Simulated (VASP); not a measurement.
Here is the system:

```xyz
2
Lattice="0.0000 2.9689 2.9689 2.9689 0.0000 2.9689 2.9689 2.9689 0.0000" Properties=species:S:1:pos:R:3 pbc="T T T"
Mg     0.0000     0.0000     0.0000
Se     1.4845     1.4845     1.4845
```

Calculation: r2SCAN meta-GGA, VASP's PBE PAW potentials (set 64) (plane waves; VASP). Numerical set-up: 400 eV cut-off, 10×10×10 Γ-centred mesh, Gaussian smearing of 0.010 eV, potentials Mg Se.

Problem. Give the direction-averaged independent-particle dielectric function (no local fields, no excitons; a broadening of 0.1 eV leaves a tail below the gap, and fine structure carries the noise of the k-mesh).

Solution. 
```csv
ħω (eV),ε₁,ε₂
0.00,4.45,0.00
0.40,4.46,0.01
0.90,4.51,0.01
1.40,4.61,0.03
1.90,4.77,0.04
2.40,5.01,0.06
2.90,5.39,0.10
3.40,5.83,0.38
3.90,6.29,1.28
4.40,7.33,1.16
4.90,8.77,2.51
5.40,9.20,4.47
5.90,5.33,8.95
6.40,1.37,7.83
6.90,3.09,5.34
7.40,1.45,6.83
7.80,-0.26,6.66
8.30,-2.35,6.75
8.80,-3.74,4.47
9.30,-1.64,3.14
9.80,-2.16,3.13
10.30,-1.75,2.04
10.80,-1.34,1.39
11.30,-1.46,1.36
11.80,-1.18,1.12
12.30,-0.92,0.78
12.80,-0.82,0.64
13.30,-0.51,0.52
13.80,-0.29,0.59
14.30,-0.14,0.50
14.80,-0.10,0.48
15.30,0.03,0.47
```
ε₂ peaks at 5.7 eV (height 10.3), 7.2 eV (height 8.4), 7.6 eV (height 8.1), 8.2 eV (height 8.4); ε₁(0) averages 4.45, so the electronic refractive index below the gap tends to √4.45 = 2.11.

The structure comes from a computed database's MgSe entry (F-43m); how it stands against other phases isn't given here. The cell was not relaxed at this level.
